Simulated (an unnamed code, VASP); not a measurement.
# SiHCF (F-SiC-H chair bilayer, like faces together) in two plane-wave programs

Aim: how closely do two programs agree when they are given the same cell, functional and k mesh? The cell is taken from a series of runs on this material, whose earlier steps may have relaxed, scaled, displaced or heated it; both programs get it as it stands.

Method: plane waves, with VASP 6.6.1 beside it; PBE with D3(BJ), in the unnamed code.

### Step 1. Starting point

The cell holds 8 atoms: 2 H, 2 C, 2 Si and 2 F. Cell: a = 3.116 Å, b = 3.116 Å, c = 27.020 Å, α = 90.0°, β = 90.0°, γ = 120.0°. Vacuum lies along c.

### Step 2. VASP: single point, PBE with D3(BJ)

With cell and atoms fixed, the geometry can't cause a difference; cores, projectors, grids and the points listed under the comparison can.

Lines of VASP's logs that name or quote its potential files are left out.

INCAR reads:

```
SYSTEM = SiHCF
PREC = Accurate
ENCUT = 520
EDIFF = 1E-06
NELM = 120
ISMEAR = -1
SIGMA = 0.05
LREAL = .FALSE.
ALGO = Normal
GGA = PE
IVDW = 12
NBANDS = 24
LORBIT = 11
LWAVE = .FALSE.
LCHARG = .FALSE.
ISIF = 2
LDIPOL = .TRUE.
IDIPOL = 3
DIPOL = 0.5 0.5 0.5
LVHAR = .TRUE.
LASPH = .TRUE.
GGA_COMPAT = .FALSE.
EFERMI = MIDGAP
NELMDL = -8
KPAR = 2
```

POSCAR reads:

```
SiHCF
1.0
    3.1156396104      0.0000000000      0.0000000000
   -1.5578198052      2.6982230516      0.0000000000
    0.0000000000      0.0000000000     27.0199340545
H C Si F
2 2 2 2
Direct
    0.6666666667      0.3333333333      0.3330874155
    0.0000000000      1.0000000000      0.6669125845
    0.6666666667      0.3333333333      0.3740336679
    0.0000000000      1.0000000000      0.6259663376
    0.3333333334      0.6666666666      0.3948141467
    0.6666666667      0.3333333333      0.6051855156
    0.3333333334      0.6666666666      0.4538807419
    0.6666666667      0.3333333333      0.5461190195
```

KPOINTS reads:

```
Automatic mesh
0
Gamma
18 18 1
0 0 0
```

The projector-augmented-wave data sets are H, C, Si and F (PBE family, release 64).

Started as:

```console
mpirun -np 2 vasp_std
```

Numbers of over 12 decimals in the logs are rounded to 6 here.

The program printed:

```text
[banner, memory and clock lines left out]
running    2 mpi-ranks, on    1 nodes
 distrk:  each k-point on    1 cores,    2 groups
 distr:  one band on    1 cores,    1 groups

 POSCAR found type information on POSCAR H C SiF
 POSCAR found :  4 types and       8 ions
 LDA part: xc-table for (Slater+PW92), standard interpolation
 POSCAR, INCAR and KPOINTS ok, starting setup
 FFT: planning ... GRIDC
 FFT: planning ... GRID_SOFT
 FFT: planning ... GRID
 WAVECAR not read
 entering main loop
       N       E                     dE             d eps       ncg     rms          rms(c)
DAV:   1     0.258870551222E+03    0.25887E+03   -0.12901E+04  1776   0.105E+03
DAV:   2    -0.200375923692E+02   -0.27891E+03   -0.26135E+03  2656   0.253E+02
DAV:   3    -0.535025015002E+02   -0.33465E+02   -0.33185E+02  2328   0.959E+01
DAV:   4    -0.542580787436E+02   -0.75558E+00   -0.75390E+00  2304   0.171E+01
DAV:   5    -0.542763947376E+02   -0.18316E-01   -0.18310E-01  2336   0.253E+00
DAV:   6    -0.542769746049E+02   -0.57987E-03   -0.57983E-03  2384   0.427E-01
DAV:   7    -0.542769961946E+02   -0.21590E-04   -0.21590E-04  2400   0.738E-02
DAV:   8    -0.542769970198E+02   -0.82518E-06   -0.82510E-06  2112   0.131E-02    0.155E+01
DAV:   9    -0.487266602988E+02    0.55503E+01   -0.14230E+01  2200   0.205E+01    0.743E+00
DAV:  10    -0.484551508127E+02    0.27151E+00   -0.21339E+00  2368   0.708E+00    0.318E+00
DAV:  11    -0.483616450645E+02    0.93506E-01   -0.10827E-01  2288   0.187E+00    0.149E+00
DAV:  12    -0.483106409555E+02    0.51004E-01   -0.56450E-02  2248   0.171E+00    0.326E-01
DAV:  13    -0.483063420783E+02    0.42989E-02   -0.63977E-03  2352   0.507E-01    0.197E-01
DAV:  14    -0.482993832392E+02    0.69588E-02   -0.81002E-03  2272   0.523E-01    0.149E-01
[...]
DAV:  21    -0.482998530855E+02   -0.17980E-03   -0.34048E-05  1896   0.334E-02    0.754E-03
DAV:  22    -0.482999110399E+02   -0.57954E-04   -0.52717E-06  1816   0.114E-02    0.391E-03
DAV:  23    -0.482999350918E+02   -0.24052E-04   -0.27569E-06  1672   0.106E-02    0.124E-03
DAV:  24    -0.482999498965E+02   -0.14805E-04   -0.77462E-07  1520   0.500E-03    0.850E-04
DAV:  25    -0.482999550977E+02   -0.52012E-05   -0.33871E-07  1432   0.278E-03    0.110E-03
DAV:  26    -0.482999587199E+02   -0.36222E-05   -0.23973E-07  1376   0.405E-03    0.419E-04
DAV:  27    -0.482999605865E+02   -0.18666E-05   -0.13261E-07  1368   0.248E-03    0.858E-04
DAV:  28    -0.482999612510E+02   -0.66445E-06   -0.29537E-08  1384   0.163E-03
   1 F= -.49098425E+02 E0= -.49098425E+02  d E =-.970926E-16
```

OUTCAR, selected parts (step 2):

```text
ion  position               nearest neighbor table
   1  0.667  0.333  0.333-   3 1.11
   2  0.000  0.000  0.667-   4 1.11
   3  0.667  0.333  0.374-   1 1.11   5 1.88   5 1.88   5 1.88
   4  0.000  0.000  0.626-   2 1.11   6 1.88   6 1.88   6 1.88
   5  0.333  0.667  0.395-   7 1.60   3 1.88   3 1.88   3 1.88
   6  0.667  0.333  0.605-   8 1.60   4 1.88   4 1.88   4 1.88
   7  0.333  0.667  0.454-   5 1.60
   8  0.667  0.333  0.546-   6 1.60

  LATTYP: Found a hexagonal cell.
 ALAT       =     3.1156396104
 C/A-ratio  =     8.6723554176

 Subroutine GETGRP returns: Found  6 space group operations
 (whereof  6 operations were pure point group operations)

The static configuration has the point symmetry C_3v.

 Found     37 irreducible k-points:

   k-points           NKPTS =     37   k-points in BZ     NKDIM =     37   number of bands    NBANDS=     24

   dimension x,y,z NGX =    24 NGY =   24 NGZ =  210
   dimension x,y,z NGXF=    48 NGYF=   48 NGZF=  420

   ENCUT  =  520.0 eV  38.22 Ry    6.18 a.u.   5.79  5.79 50.24*2*pi/ulx,y,z

   NELECT =      32.0000    total number of electrons

 k-points in reciprocal lattice and weights: Automatic mesh
   0.00000000  0.00000000  0.00000000       0.003
   0.05555556  0.00000000  0.00000000       0.019
   0.11111111  0.00000000  0.00000000       0.019
   0.16666667 -0.00000000  0.00000000       0.019
   0.22222222 -0.00000000  0.00000000       0.019
   0.27777778  0.00000000  0.00000000       0.019
   0.33333333 -0.00000000  0.00000000       0.019
   0.38888889 -0.00000000  0.00000000       0.019
   0.44444444 -0.00000000  0.00000000       0.019
[...]
0.33333333  0.27777778  0.00000000       0.037
   0.33333333  0.33333333  0.00000000       0.006

 dipolmoment           0.000000      0.000000      0.000008 electrons x Angstroem

 average (electrostatic) potential at core
       1 -39.0934       2 -39.0932       3 -54.5416       4 -54.5415       5 -90.2087
       6 -90.2086       7 -80.6451       8 -80.6447

 E-fermi :  -0.2352

 k-point     1 :       0.0000    0.0000    0.0000
  band No.  band energies     occupation
    ...
     12      -4.9952      2.00000
     13      -1.9785      2.00000
     14      -1.9785      2.00000
     15      -1.9762      2.00000
     16      -1.9762      2.00000
     17       1.5059      0.00000
     18       1.5461      0.00000
     19       2.4887      0.00000
     20       3.0824      0.00000
     21       3.3624      0.00000
    ...

 k-point     2 :       0.0556    0.0000    0.0000
  band No.  band energies     occupation
    ...
     12      -5.0069      2.00000
     13      -2.2235      2.00000
     14      -2.2221      2.00000
     15      -2.0356      2.00000
     16      -2.0330      2.00000
     17       1.5679      0.00000
     18       1.6057      0.00000
     19       2.5523      0.00000
     20       3.1452      0.00000
     21       3.4857      0.00000
    ...

 k-point     3 :       0.1111    0.0000    0.0000
  band No.  band energies     occupation
    ...
     12      -5.0412      2.00000
     13      -2.8410      2.00000
     14      -2.8379      2.00000
     15      -2.1913      2.00000
     16      -2.1877      2.00000
     17       1.7510      0.00000
     18       1.7822      0.00000
     19       2.7427      0.00000
     20       3.3301      0.00000
     21       3.7191      0.00000
    ...

 Edisp (eV)   -0.79846

  Total      -0.12238    -0.12238     0.67711     0.00000     0.00000     0.00000
  in kB      -0.86321    -0.86321     4.77599     0.00000     0.00000     0.00000
  external pressure =        1.02 kB  Pullay stress =        0.00 kB

  energy-cutoff  :      520.00
  volume of cell :      227.15
      direct lattice vectors                 reciprocal lattice vectors
     3.115639610  0.000000000  0.000000000     0.320961384  0.185307141  0.000000000
    -1.557819805  2.698223052  0.000000000     0.000000000  0.370614282  0.000000000
     0.000000000  0.000000000 27.019934054     0.000000000  0.000000000  0.037009713

 POSITION                                       TOTAL-FORCE (eV/Angst)
 -----------------------------------------------------------------------------------
      1.55782      0.89941      9.00000         0.000000     -0.000000     -0.031665
      0.00000      0.00000     18.01993         0.000000     -0.000000      0.031651
      1.55782      0.89941     10.10637         0.000000     -0.000000      0.019982
      0.00000      0.00000     16.91357         0.000000     -0.000000     -0.019962
      0.00000      1.79882     10.66785         0.000000     -0.000000     -0.216072
      1.55782      0.89941     16.35207         0.000000     -0.000000      0.216085
      0.00000      1.79882     12.26383        -0.000000     -0.000000      0.227430
      1.55782      0.89941     14.75610         0.000000      0.000000     -0.227449
 -----------------------------------------------------------------------------------
    total drift:                               -0.000001      0.000001      0.000047

  FREE ENERGIE OF THE ION-ELECTRON SYSTEM (eV)
  ---------------------------------------------------
  free  energy   TOTEN  =       -49.0984251404 eV

  energy  without entropy=      -49.0984251404  energy(sigma->0) =      -49.09842514

 vacuum level on the upper side and lower side of the slab         2.336         2.336

 total charge
# of ion       s       p       d       tot
------------------------------------------
    1        0.617   0.046   0.000   0.663
    2        0.617   0.046   0.000   0.663
    3        0.839   1.737   0.000   2.576
    4        0.839   1.737   0.000   2.576
    5        0.703   0.957   0.000   1.659
    6        0.703   0.957   0.000   1.659
    7        1.748   4.390   0.000   6.138
    8        1.748   4.391   0.000   6.138
--------------------------------------------------
tot          7.813  14.260   0.000  22.073

[... 3 further parts left out ...]
```

### Step 3. The unnamed code: single point, PBE with D3(BJ)

The unnamed code runs on its default PAW (the set named soft_2) files.

The same cell, functional, mesh and smearing now go to the unnamed code, which takes its cutoff from its data sets.

input.yaml reads:

```yaml
crystal:
  lattice:
    - [3.1156396104, 0.0, 0.0]
    - [-1.5578198052, 2.6982230516, 0.0]
    - [0.0, 0.0, 27.0199340545]
  atoms:
    - { symbol: H, position: [0.6666666667, 0.3333333333, 0.3330874155] }
    - { symbol: C, position: [0.6666666667, 0.3333333333, 0.3740336679] }
    - { symbol: Si, position: [0.3333333333, 0.6666666667, 0.3948141467] }
    - { symbol: F, position: [0.3333333333, 0.6666666667, 0.4538807419] }
    - { symbol: H, position: [0.0, 0.0, 0.6669125845] }
    - { symbol: C, position: [0.0, 0.0, 0.6259663376] }
    - { symbol: Si, position: [0.6666666667, 0.3333333333, 0.6051855156] }
    - { symbol: F, position: [0.6666666667, 0.3333333333, 0.5461190195] }
kpoints:
  mp_grid: { grid: [18, 18, 1] }
  band_path:
    path: [[0, 0, 0], [0.5, 0, 0], [0.33333333, 0.33333333, 0], [0, 0, 0]]
    npoints: 16
hamiltonian:
  xc: pbe
  dispersion: d3bj
scf:
  occupations: { method: fermi_dirac, width: 0.05 }
  convergence: { dr2_threshold: 1.0e-10 }
efield:
  axis: 3
  dipole_correction: true
  ramp_position: 0.97
  ramp_width: 0.06
  amplitude: 0
output:
  dos: { projected: true, e_range: [-6, 5] }
  bader: true
  write_potential: true
  write_density: true
  volumetric_format: npy
  elf: true
```

Started as:

```console
dft run input.yaml --threads 2 --pin off --max-ram 3072MiB --backend cpu --events-out ev --progress --plain --runs-dir out
```

The program printed:

```text
Engine: dft, aarch64-unknown-linux-gnu
Pseudopotentials: kind: paw
Pseudopotential: H, paw, valence charge 1, recommended cutoff 420 eV (normal), H.paw
Pseudopotential: C, paw, valence charge 4, recommended cutoff 420 eV (normal), C.paw
Pseudopotential: Si, paw, valence charge 4, recommended cutoff 420 eV (normal), Si.paw
Pseudopotential: F, paw, valence charge 7, recommended cutoff 420 eV (normal), F.paw
Functional definition: PBE
  parameter kappa = 0.804
  parameter beta = 0.066725
  exchange = pbe_x(kappa = kappa, mu = beta*pi^2/3)
  correlation = pbe_c(beta = beta)
Crystal: 8 atoms, lattice volume = 227.148 Å³
Basis set: ecut = 420 eV, 4411 PW (Γ)
Bands: 24, of which v1, the nominal top of the filled ones, is band 16 counted from 1 (15 counted from 0)
Symmetry: 6 space group operations
Space group: P3m1 (ITA 156), of the structure as read, at distance tolerance 6.1e-5 Å
k-points: 37 of 324 (time reversal used)
Non-local potential: H, projectors of the file, l = 0: 2, l = 1: 1
Non-local potential: C, projectors of the file, l = 0: 2, l = 1: 2, l = 2: 1
Non-local potential: Si, projectors of the file, l = 0: 2, l = 1: 2, l = 2: 2
Non-local potential: F, projectors of the file, l = 0: 2, l = 1: 2, l = 2: 1
PAW form: soft (Blöchl's): semilocal exchange-correlation on the pseudo side does not see the compensation charge
PAW one-centre angular grid: H, 110 points (default); XC on 64 Gauss nodes
PAW one-centre angular grid: C, 110 points (default); XC on 64 Gauss nodes
PAW one-centre angular grid: Si, 110 points (default); XC on 64 Gauss nodes
PAW one-centre angular grid: F, 110 points (default); XC on 64 Gauss nodes
Initial density: superposition of atomic densities (neutral atoms: chi_scale 0, normalization atom), corrected by the library's trained network
Initial wavefunctions: pseudopotential atomic-orbital guess
Functional: x = pbe(κ = 0.804, μ = 0.219515), c = pbe(β = 0.066725)
SCF iter   1: F=—  HF=-3425.909614 eV  |F-HF|=—  |Δ(HF+E_count)|=         —  Δρ=2.14e-3  dr2=2.49e-2  ethr=1.77e-3  p=0.001 e·Å  D=6.17e-4 V/Å  ΔV_dip=-0.02 eV  dr2_dipole=9.64e-8  V_vac-E_F(+/−)=2.88/2.90 eV  ⟨swp⟩=8.3  Hψ=5515  notcnv=0  defer=2
efield: sawtooth ramp at fractional position 0.9700 (set: `efield.ramp_position`, or a place that a band, a saddle search or an elastic batch's reference lends), width 0.0600; the density the first Hamiltonian is built on has a dipole p = 0.001 e·Å; the dipole correction subtracts the counter field D = 6.17e-4 V/Å, which shifts the + side's vacuum level by -0.02 eV against the − side's; the planar-averaged density in the ramp window peaks in size at 1.3e-5 e/Å³
preconditioner: auto → none  [insulator: Δε(μ)=3.519 eV  Ē_g=11.594 eV  σ=0.050 eV  W_gap=1.00  n_scr=16 (ndim 8)  ℏωp=13.0 eV  f_vac=0.598  D(μ)=0.00/eV (n_scr^D=0)  ε∞_Penn≈2.3]
SCF iter   2: F=—  HF=-3425.913912 eV  |F-HF|=—  |Δ(HF+E_count)|=   4.30e-3  Δρ=1.01e-3  dr2=1.26e-2  ethr=7.80e-5  p=0.001 e·Å  D=4.21e-4 V/Å  ΔV_dip=-0.01 eV  dr2_dipole=8.71e-7  V_vac-E_F(+/−)=2.79/2.80 eV  ⟨swp⟩=2.9  Hψ=1848  notcnv=0  defer=92
SCF iter   3: F=—  HF=-3425.911706 eV  |F-HF|=—  |Δ(HF+E_count)|=   2.21e-3  Δρ=7.63e-4  dr2=1.97e-3  ethr=3.94e-5  p=0.000 e·Å  D=6.35e-5 V/Å  ΔV_dip=-0.00 eV  dr2_dipole=6.50e-9  V_vac-E_F(+/−)=2.66/2.66 eV  ⟨swp⟩=2.6  Hψ=1388  notcnv=0  defer=92
SCF iter   4: F=—  HF=-3425.911857 eV  |F-HF|=—  |Δ(HF+E_count)|=   1.51e-4  Δρ=3.97e-4  dr2=3.90e-4  ethr=6.16e-6  p=0.000 e·Å  D=4.76e-5 V/Å  ΔV_dip=-0.00 eV  dr2_dipole=6.68e-9  V_vac-E_F(+/−)=2.59/2.59 eV  ⟨swp⟩=2.2  Hψ=1361  notcnv=0  defer=92
SCF iter   5: F=—  HF=-3425.911901 eV  |F-HF|=—  |Δ(HF+E_count)|=   4.45e-5  Δρ=8.91e-5  dr2=2.61e-5  ethr=1.22e-6  p=-0.000 e·Å  D=-1.83e-5 V/Å  ΔV_dip=0.00 eV  dr2_dipole=1.28e-9  V_vac-E_F(+/−)=2.57/2.56 eV  ⟨swp⟩=2.2  Hψ=1409  notcnv=0  defer=92
SCF iter   6: F=—  HF=-3425.911925 eV  |F-HF|=—  |Δ(HF+E_count)|=   2.37e-5  Δρ=2.05e-5  dr2=9.22e-7  ethr=8.17e-8  p=0.000 e·Å  D=2.90e-6 V/Å  ΔV_dip=-0.00 eV  dr2_dipole=1.36e-9  V_vac-E_F(+/−)=2.56/2.56 eV  ⟨swp⟩=2.0  Hψ=1315  notcnv=0  defer=92
SCF iter   7: F=—  HF=-3425.911933 eV  |F-HF|=—  |Δ(HF+E_count)|=   7.52e-6  Δρ=8.01e-6  dr2=1.20e-7  ethr=2.88e-9  p=-0.000 e·Å  D=-2.24e-5 V/Å  ΔV_dip=0.00 eV  dr2_dipole=1.90e-9  V_vac-E_F(+/−)=2.56/2.56 eV  ⟨swp⟩=2.1  Hψ=1403  notcnv=0  defer=92
SCF iter   8: F=—  HF=-3425.911933 eV  |F-HF|=—  |Δ(HF+E_count)|=   6.42e-8  Δρ=3.28e-6  dr2=4.30e-8  ethr=3.74e-10  p=0.000 e·Å  D=2.11e-5 V/Å  ΔV_dip=-0.00 eV  dr2_dipole=8.62e-9  V_vac-E_F(+/−)=2.56/2.56 eV  ⟨swp⟩=2.1  Hψ=1292  notcnv=0  defer=92
SCF iter   9: F=—  HF=-3425.911933 eV  |F-HF|=—  |Δ(HF+E_count)|=   9.24e-9  Δρ=1.12e-6  dr2=4.74e-9  ethr=1.34e-10  p=-0.000 e·Å  D=-1.36e-5 V/Å  ΔV_dip=0.00 eV  dr2_dipole=3.11e-10  V_vac-E_F(+/−)=2.56/2.56 eV  ⟨swp⟩=2.1  Hψ=1159  notcnv=0  defer=92
SCF iter  10: F=—  HF=-3425.911933 eV  |F-HF|=—  |Δ(HF+E_count)|=  9.98e-10  Δρ=3.62e-7  dr2=1.74e-10  ethr=1.48e-11  p=-0.000 e·Å  D=-7.56e-6 V/Å  ΔV_dip=0.00 eV  dr2_dipole=3.41e-12  V_vac-E_F(+/−)=2.56/2.56 eV  ⟨swp⟩=2.0  Hψ=1198  notcnv=0  defer=92
SCF iter  11: F=-3425.911933 eV  HF=-3425.911933 eV  |F-HF|=2.09e-11  |Δ(HF+E_count)|=  2.47e-10  Δρ=8.19e-8  dr2=9.07e-12  ethr=1.00e-12  p=-0.000 e·Å  D=-7.96e-6 V/Å  ΔV_dip=0.00 eV  dr2_dipole=1.44e-13  V_vac-E_F(+/−)=2.56/2.56 eV  ⟨swp⟩=9.6  Hψ=2933  notcnv=0
SCF 1 converged in 11 iterations: F = -3425.911933 eV  dr2 = 9.07e-12
  greatest PAW one-centre occupation: 0.933 electrons in one spin orbital (limit 2), on the F atom at site 3 (counted from 0), in its partial waves of l = 0
NSCF: frozen V_eff on 49 k-points
efield: sawtooth ramp at fractional position 0.9700 (kept from the solve that this one continues, or follows in the run), width 0.0600; the density the first Hamiltonian is built on has a dipole p = -0.000 e·Å; the dipole correction subtracts the counter field D = -7.96e-6 V/Å, which shifts the + side's vacuum level by +0.00 eV against the − side's; the planar-averaged density in the ramp window peaks in size at 4.4e-6 e/Å³
WARN: The output density's exchange-correlation potential varies sharply where the density is thin. Do not read a vacuum level from v_tot or v_xc, or from such a field of the output density. On a cell that repeats whose density bears no net charge and no dipole along the vacuum's axis use v_es (v_loc + v_h of the components); under efield.dipole_correction with no amplitude use v_es + v_field, which holds any externa [...]
SCF converged after 11 iterations
Free energy (F): -3425.911933 eV
Harris-Foulkes:  -3425.911933 eV  (|F-HF|=2.09e-11)
Internal energy: -3425.911933 eV  (E = F + TS)
E sigma→0 (E₀):  -3425.911933 eV
Fermi energy:    0.281070 eV
Dipole field:    D = -0.000008 V/Å  (p = -0.000011 e·Å, saw-weighted, corrected)
Work function:   Φ+ = 2.5563 eV   Φ− = 2.5561 eV
Levels:          The Fermi level and band energies are counted from a zero that moves with the ramp; work functions are not
--- Per-component energies (eV) ---
  E_band       = -279.252582
  E_kinetic    = 711.806270
  E_local      = -23371.011019  (includes V_loc(G=0)·N_el)
  E_nonlocal   = 252.872898
  E_hartree    = 11361.721953
  E_xc         = -386.926327
  E_vxc        = -444.089018  (∫ρ·V_xc dr)
  E_paw        = -1626.553078  (= ΣΔE_a)
  E_vpaw       = -152.277326  (= ΣTr[D̂ρ^β])
  E_aug_tail   = 0.001580  (compensation charges beyond the density's cutoff)
  E_efield     = 0.000000  (sawtooth field / dipole correction)
  E_vefield    = -0.000000  (∫n·V_field dr)
  E_ewald      = 9632.974319
  E_disp       = -0.798530  (pairwise vdW)
  E_smearing   = -0.000000  (= −TS)
  E_closure    = 0.000000  (closes the sum)
  Σ components = -3425.911933   (vs F -3425.911933, Δ=0.00e0)
--- Band table (eV; the first three rows and the last of 37) ---
  k-point 0: bands = [... 12 lower, -1.4776, -1.4776, -1.4754, -1.4754, 2.0046, 2.0456, 2.9624, 3.5354, ... 4 higher]
  k-point 1: bands = [... 12 lower, -1.7230, -1.7217, -1.5349, -1.5324, 2.0667, 2.1052, 3.0260, 3.5978, ... 4 higher]
  k-point 2: bands = [... 12 lower, -2.3420, -2.3390, -1.6909, -1.6874, 2.2498, 2.2818, 3.2163, 3.7827, ... 4 higher]
  k-point 36: bands = [... 12 lower, -4.5570, -4.5356, -4.1011, -4.1000, 5.3012, 5.3018, 5.6397, 5.6406, ... 4 higher]
--- Bader charges: 8 sites ---
  site symbol  charge [e]  shift [e]
     0      H      0.0135     0.0067
     1      C     -2.1071     0.0046
     2     Si      2.9293     0.0134
     3      F     -0.8356     0.0022
     4      H      0.0135     0.0067
     5      C     -2.1071     0.0046
     6     Si      2.9293     0.0134
     7      F     -0.8356     0.0022
  estimated error of the sums over rays = 6.4e-4 e
```

The job ended after 59 s (2 threads of Arm Neoverse V2, shared host; peak memory 0.58 GiB).

The column dr2 measures how far the density is from self-consistency, as an energy; F and HF (Harris–Foulkes) agree once it is small.

### Step 4. Differences

Known differences besides the potentials themselves: the cutoff is 420 eV in the unnamed code and 520 eV in VASP. Total energies have different zeros and are not compared.

The two programs side by side:

```tsv
quantity	unnamed code	VASP	difference
gap on the k mesh (eV)	3.480	3.482	-0.002
```

A gap on the mesh is an upper bound, since the band edges may lie between its points. Where the cell holds vacuum, a pressure given here is an average over it and none of the material.

### Step 5. Results

```yaml
difference_in_gap_on_the_k_mesh_single_point_pbe_with_d3_bj: -0.0020 eV
```

**Reading.** The difference in gap on the k mesh is -0.0020 eV (single point, PBE with D3(BJ)), within the 0.08 eV picked in this series as the mark of a large difference. Such differences can come from data sets, numerical settings and the points named under the comparisons, not from the functional's error against experiment.

[Lines on the potential files, build, host, timing and source positions are cut from VASP's logs without a mark.]

[Logs are printed without paths, hosts, clocks, repeated set-up lines and the standing remarks that a program may print on its own settings, such as how far it seeks lower states.]

[Hosts, paths, dates, database ids (printed as entryN), source tags and the programs' standing remarks are cut or masked in the printed files.]

[VASP runs that did not converge can be left out without a line of their own.]
